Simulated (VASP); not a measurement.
Level of theory: PBE GGA with D4 dispersion, VASP's PBE PAW potentials (set 64) (plane waves; VASP 6.6.1).

VASP ran on this input.

### KPOINTS
```
Automatic mesh
0
Gamma
5 5 3
0 0 0
```

INCAR:
```
! general
SYSTEM   =  PbI2
PREC     =  Accurate
ENCUT    =  520   ! plane-wave cut-off (eV)
LREAL    =  .False.   ! projection in real space or not
LASPH    =  .True.   ! aspherical one-centre terms

! electronic loop
EDIFF    =  1E-6   ! SCF stop (eV)
NELM     =  100
ALGO     =  Normal   ! blocked Davidson
LMAXMIX  =  4   ! l cut-off of mixed one-centre charges

! smearing
ISMEAR   =  0   ! Gaussian
SIGMA    =  0.05

! functional
GGA      =  PE   ! PBE
IVDW     =  13   ! D4

! ions
IBRION   =  2   ! conjugate gradients
NSW      =  60   ! most ionic steps
ISIF     =  3   ! ions, shape and volume
EDIFFG   =  -0.02   ! ionic stop

! output
LWAVE    =  .False.
LCHARG   =  .False.
```

POSCAR:
```
PbI2
1
    2.2832988395    -3.9547897583     0.0000000000
    2.2832988395     3.9547897583    -0.0000000000
   -0.0000000000     0.0000000000     6.9937376384
Pb I
1 2
Direct
  1.0000000000   0.0000000000   0.0000000000
  0.3333330000   0.6666670000   0.2686001329
  0.6666670000   0.3333330000   0.7313998671
```

POTCAR, in this order: Pb_d I (PBE.64 set). Program: vasp_std.

What VASP printed:

File OSZICAR:
```
       N       E                     dE             d eps       ncg     rms          rms(c)
DAV:   1     0.236712768184E+03    0.23671E+03   -0.12053E+04   432   0.137E+03
DAV:   2     0.130525606153E+02   -0.22366E+03   -0.21820E+03   512   0.328E+02
DAV:   3    -0.803448731051E+01   -0.21087E+02   -0.20961E+02   552   0.111E+02
DAV:   4    -0.874038782235E+01   -0.70590E+00   -0.70494E+00   588   0.246E+01
DAV:   5    -0.875042883166E+01   -0.10041E-01   -0.10040E-01   522   0.269E+00    0.355E+00
DAV:   6    -0.856475463734E+01    0.18567E+00   -0.48231E-01   528   0.497E+00    0.240E+00
DAV:   7    -0.856116443904E+01    0.35902E-02   -0.18594E-01   516   0.226E+00    0.111E+00
DAV:   8    -0.856356716316E+01   -0.24027E-02   -0.24241E-02   446   0.149E+00    0.231E-01
DAV:   9    -0.856364711685E+01   -0.79954E-04   -0.32235E-03   464   0.472E-01    0.101E-01
DAV:  10    -0.856378510756E+01   -0.13799E-03   -0.42289E-04   462   0.171E-01    0.305E-02
DAV:  11    -0.856380351146E+01   -0.18404E-04   -0.50430E-05   490   0.439E-02    0.140E-02
DAV:  12    -0.856380445788E+01   -0.94642E-06   -0.11240E-05   492   0.201E-02    0.342E-03
DAV:  13    -0.856380450613E+01   -0.48241E-07   -0.79226E-07   320   0.613E-03
   1 F= -.95683025E+01 E0= -.95683025E+01  d E =-.956830E+01
       N       E                     dE             d eps       ncg     rms          rms(c)
DAV:   1    -0.856273078982E+01    0.10737E-02   -0.45344E-02   548   0.282E+00    0.190E-01
DAV:   2    -0.856168317282E+01    0.10476E-02   -0.23388E-03   558   0.681E-01    0.727E-02
DAV:   3    -0.856147203583E+01    0.21114E-03   -0.86897E-04   552   0.379E-01    0.323E-02
DAV:   4    -0.856147434769E+01   -0.23119E-05   -0.16158E-05   440   0.354E-02    0.259E-02
DAV:   5    -0.856147590993E+01   -0.15622E-05   -0.70345E-06   460   0.233E-02    0.663E-03
DAV:   6    -0.856147652577E+01   -0.61584E-06   -0.59793E-07   224   0.856E-03
   2 F= -.95685696E+01 E0= -.95685696E+01  d E =-.267091E-03
       N       E                     dE             d eps       ncg     rms          rms(c)
DAV:   1    -0.856539310372E+01   -0.39172E-02   -0.40832E-01   548   0.843E+00    0.571E-01
DAV:   2    -0.855594249952E+01    0.94506E-02   -0.21210E-02   556   0.206E+00    0.218E-01
DAV:   3    -0.855403133897E+01    0.19112E-02   -0.78033E-03   554   0.114E+00    0.973E-02
DAV:   4    -0.855404192343E+01   -0.10584E-04   -0.14623E-04   438   0.106E-01    0.780E-02
DAV:   5    -0.855404220531E+01   -0.28189E-06   -0.65816E-05   552   0.714E-02    0.197E-02
DAV:   6    -0.855404437804E+01   -0.21727E-05   -0.63911E-06   524   0.246E-02    0.304E-03
DAV:   7    -0.855404403316E+01    0.34489E-06   -0.32456E-07   246   0.413E-03
   3 F= -.95689235E+01 E0= -.95689235E+01  d E =-.621039E-03
       N       E                     dE             d eps       ncg     rms          rms(c)
DAV:   1    -0.855392764084E+01    0.11674E-03   -0.47799E-03   438   0.456E-01    0.246E-02
DAV:   2    -0.855393478560E+01   -0.71448E-05   -0.19972E-04   458   0.109E-01    0.885E-03
DAV:   3    -0.855393289125E+01    0.18944E-05   -0.67573E-06   516   0.303E-02    0.603E-03
DAV:   4    -0.855393253193E+01    0.35932E-06   -0.11422E-06   226   0.138E-02
   4 F= -.95690738E+01 E0= -.95690738E+01  d E =-.150270E-03
       N       E                     dE             d eps       ncg     rms          rms(c)
DAV:   1    -0.855343610661E+01    0.49678E-03   -0.42801E-02   436   0.136E+00    0.734E-02
DAV:   2    -0.855350359814E+01   -0.67492E-04   -0.17829E-03   444   0.326E-01    0.261E-02
DAV:   3    -0.855348753866E+01    0.16059E-04   -0.64004E-05   508   0.924E-02    0.182E-02
DAV:   4    -0.855348371817E+01    0.38205E-05   -0.11992E-05   562   0.410E-02    0.903E-03
DAV:   5    -0.855348389192E+01   -0.17375E-06   -0.12251E-06   236   0.124E-02
   5 F= -.95694108E+01 E0= -.95694108E+01  d E =-.487234E-03
       N       E                     dE             d eps       ncg     rms          rms(c)
DAV:   1    -0.855187085488E+01    0.16129E-02   -0.17177E-01   436   0.273E+00    0.149E-01
DAV:   2    -0.855214867594E+01   -0.27782E-03   -0.71869E-03   442   0.652E-01    0.521E-02
DAV:   3    -0.855208439923E+01    0.64277E-04   -0.25487E-04   526   0.184E-01    0.367E-02
DAV:   4    -0.855206832575E+01    0.16073E-04   -0.47418E-05   570   0.810E-02    0.180E-02
DAV:   5    -0.855206836196E+01   -0.36208E-07   -0.65863E-06   452   0.249E-02
   6 F= -.95695676E+01 E0= -.95695676E+01  d E =-.644123E-03
       N       E                     dE             d eps       ncg     rms          rms(c)
DAV:   1    -0.855247467183E+01   -0.40635E-03   -0.10733E-02   438   0.684E-01    0.356E-02
DAV:   2    -0.855249313912E+01   -0.18467E-04   -0.44408E-04   450   0.163E-01    0.142E-02
DAV:   3    -0.855248898970E+01    0.41494E-05   -0.15839E-05   524   0.460E-02    0.959E-03
DAV:   4    -0.855248749777E+01    0.14919E-05   -0.28416E-06   296   0.215E-02    0.409E-03
DAV:   5    -0.855248717796E+01    0.31981E-06   -0.84752E-07   228   0.853E-03
   7 F= -.95695932E+01 E0= -.95695932E+01  d E =-.669635E-03
```

**OUTCAR**
```
------------------------ aborting loop because EDIFF is reached ----------------------------------------
  Edisp (eV):   -1.01711
  FORCE on cell =-STRESS in cart. coord.  units (eV):
  Direction    XX          YY          ZZ          XY          YZ          ZX
  --------------------------------------------------------------------------------------
  Total       0.00326     0.00326    -0.05195     0.00000     0.00000    -0.00000
  in kB       0.04181     0.04181    -0.66659     0.00000     0.00000    -0.00000
  external pressure =       -0.19 kB  Pullay stress =        0.00 kB
  volume of cell :      124.87
      direct lattice vectors                 reciprocal lattice vectors
     2.272880033 -3.936743855  0.000000000     0.219985214 -0.127008517  0.000000000
     2.272880033  3.936743855 -0.000000000     0.219985214  0.127008517  0.000000000
    -0.000000000 -0.000000000  6.977513911     0.000000000  0.000000000  0.143317521
  FREE ENERGIE OF THE ION-ELECTRON SYSTEM (eV)
  ---------------------------------------------------
  free  energy   TOTEN  =        -9.5695931553 eV

  energy  without entropy=       -9.5695931553  energy(sigma->0) =       -9.56959316

 reached required accuracy - stopping structural energy minimisation
```
(Selected blocks of OUTCAR.)

CONTCAR:
```
PbI2
   1.00000000000000
     2.2728800333952259   -3.9367438545842468    0.0000000000000000
     2.2728800333952259    3.9367438545842468   -0.0000000000000001
    -0.0000000000000000   -0.0000000000000000    6.9775139113153255
  Pb              I
     1     2
Direct
     0.0000000000000000    0.0000000000000000    0.0000000000000000
     0.3333330000000032    0.6666669999999968    0.2718067463917139
     0.6666669999999968    0.3333330000000032    0.7281932536082861
```

The compound is PbI2 in the 1T layered structure. This run relaxes it. Symmetry was kept, so distortions that lower it aren't found. The start is the result of an earlier pass.
